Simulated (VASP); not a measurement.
A 63-atom supercell of InP (zinc blende) holds In vacancy in charge state -2. It is relaxed twice, with the total moment held at 1 and at 3 μB. Method: PBE GGA, VASP's PBE PAW potentials (set 64) (plane waves; VASP 6.6.1). Run with PREC = Normal, LREAL = Auto, ISYM = 0, NELECT = 255.0, EDIFF = 1E-5, 400 eV cut-off, 1×1×1 Γ-centred mesh, Gaussian smearing of 0.050 eV, potentials In P.

The cell is charged, with a uniform compensating background. The supercell is sampled at Γ alone, which is coarse: total energies, pressure and levels can be off, energies of defects by several tenths of an eV.

Problem. Which spin state lies lower, and by how much?

Solution. The state with 1 μB lies lower, by 0.25 eV in this cell at Γ. The vacancy's levels hold a single hole at this charge, which gives 1 μB. To reach 3 μB, an electron must also be lifted from them into the conduction band, so the difference is that of an excitation and depends on PBE's too small band gap and on the coarse mesh. Smearing spreads the holes over nearly degenerate vacancy levels in both states.

The cell is a supercell with a defect, built from InP (zinc blende).
